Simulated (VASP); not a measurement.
Given:

```yaml
crystal:
  lattice:
    - [1.47772, -2.55949, 0.00000]
    - [1.47772, 2.55949, 0.00000]
    - [0.00000, 0.00000, 5.46958]
  atoms:
    - { symbol: Cd, position: [0.33333, 0.66667, 0.25000] }
    - { symbol: Cd, position: [0.66667, 0.33333, 0.75000] }
```

Computed with PBEsol GGA, VASP's PBE PAW potentials (set 64) (plane waves; VASP). Numerical set-up: 480 eV cut-off, 18×18×8 Γ-centred mesh, first-order Methfessel-Paxton smearing of 0.10 eV, potentials Cd.

Each row applies one change to this cell, which was relaxed at other settings and keeps the small stress of the first row; at a fixed cut-off the stress holds a Pulay part, so it need not integrate to ΔE exactly. Stress is in GPa, positive when the cell is compressed.

| change | ΔE (meV/atom) | σxx | σyy | σzz | largest shear component, with its sign (GPa) | largest force (eV/Å) |
|---|---|---|---|---|---|---|
| none | 0.0 | 1.08 | 1.08 | 1.02 | 0.00 | 0.000 |
| uniaxial strain of +0.5 % along z | -0.7 | 0.77 | 0.77 | 0.84 | 0.00 | 0.000 |
| uniaxial strain of -0.5 % along z | 0.8 | 1.41 | 1.41 | 1.18 | 0.00 | 0.000 |
| uniaxial strain of +1.0 % along z | -1.2 | 0.50 | 0.50 | 0.61 | 0.00 | 0.000 |
| uniaxial strain of -1.0 % along z | 1.6 | 1.72 | 1.72 | 1.42 | 0.00 | 0.000 |
| uniaxial strain of +1.5 % along z | -1.6 | 0.25 | 0.25 | 0.35 | 0.00 | 0.000 |
| uniaxial strain of -1.5 % along z | 2.6 | 1.95 | 1.95 | 1.84 | 0.00 | 0.000 |
| uniaxial strain of +2.0 % along z | -1.7 | 0.00 | 0.00 | 0.10 | 0.00 | 0.000 |
| uniaxial strain of -2.0 % along z | 4.1 | 2.12 | 2.12 | 2.43 | 0.00 | 0.000 |
| uniaxial strain of +2.5 % along z | -1.7 | -0.24 | -0.24 | -0.09 | 0.00 | 0.000 |
| uniaxial strain of -2.5 % along z | 5.9 | 2.32 | 2.32 | 2.99 | 0.00 | 0.000 |
| uniaxial strain of +3.0 % along z | -1.6 | -0.47 | -0.47 | -0.29 | 0.00 | 0.000 |
| uniaxial strain of -3.0 % along z | 8.1 | 2.58 | 2.58 | 3.48 | 0.00 | 0.000 |

Failed runs are left out, and for metals the shear rows, which the mesh's noise covers.

The compound is Cd in the hcp structure.
